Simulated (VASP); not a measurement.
OSZICAR of a VASP run on HgSe (zinc blende):

OSZICAR:
```
       N       E                     dE             d eps       ncg     rms          rms(c)
DAV:   1     0.115132875692E+03    0.11513E+03   -0.83181E+03   918   0.120E+03
DAV:   2     0.585427627083E+01   -0.10928E+03   -0.10302E+03   955   0.267E+02
DAV:   3     0.272059449025E+00   -0.55822E+01   -0.55283E+01  1110   0.622E+01
DAV:   4     0.237489814846E+00   -0.34570E-01   -0.34564E-01   965   0.501E+00
DAV:   5     0.237285283123E+00   -0.20453E-03   -0.20452E-03  1100   0.377E-01    0.469E+00
DAV:   6     0.633094979084E+00    0.39581E+00   -0.91337E-01  1332   0.134E+01    0.397E+00
DAV:   7     0.633552666796E+00    0.45769E-03   -0.12328E-01   945   0.285E+00    0.212E+00
DAV:   8     0.633779296553E+00    0.22663E-03   -0.11658E-02   985   0.143E+00    0.161E-01
DAV:   9     0.633930342610E+00    0.15105E-03   -0.16674E-03  1065   0.560E-01    0.487E-02
DAV:  10     0.633869891077E+00   -0.60452E-04   -0.19093E-04   930   0.151E-01    0.331E-02
DAV:  11     0.633860215098E+00   -0.96760E-05   -0.17095E-05   980   0.464E-02    0.876E-03
DAV:  12     0.633858676949E+00   -0.15381E-05   -0.39612E-06   960   0.205E-02    0.284E-03
DAV:  13     0.633858804910E+00    0.12796E-06   -0.88340E-08   470   0.262E-03
   1 F= 0.63385880E+00 E0= 0.63377364E+00  d E =0.633859E+00
       N       E                     dE             d eps       ncg     rms          rms(c)
DAV:   1     0.633477402122E+00   -0.38127E-03   -0.78068E-03   960   0.105E+00    0.138E-01
DAV:   2     0.633811271146E+00    0.33387E-03   -0.84295E-04   945   0.396E-01    0.434E-02
DAV:   3     0.633843392196E+00    0.32121E-04   -0.11116E-04   965   0.101E-01    0.427E-02
DAV:   4     0.633844052547E+00    0.66035E-06   -0.53747E-06   940   0.242E-02
   2 F= 0.63384405E+00 E0= 0.63375881E+00  d E =-.147524E-04
```

### Question
Which electronic solver shows in the log?

### Answer
It is blocked Davidson (ALGO = Normal, or the opening steps of other solvers). The INCAR had ALGO = Normal.

### Question
Can the final energy be trusted as converged?

### Answer
The calculation finished and met its thresholds. It stopped with EDIFF = 1E-6, NELM = 100, NSW = 60 and EDIFFG = -0.01 after 2 ionic steps (vdW-DF2, plane waves, VASP's PBE PAW potentials (set 64)).

The compound is HgSe in the zinc blende structure. This run relaxes it. Symmetry was kept, so distortions that lower it aren't found. The start is the result of an earlier pass.
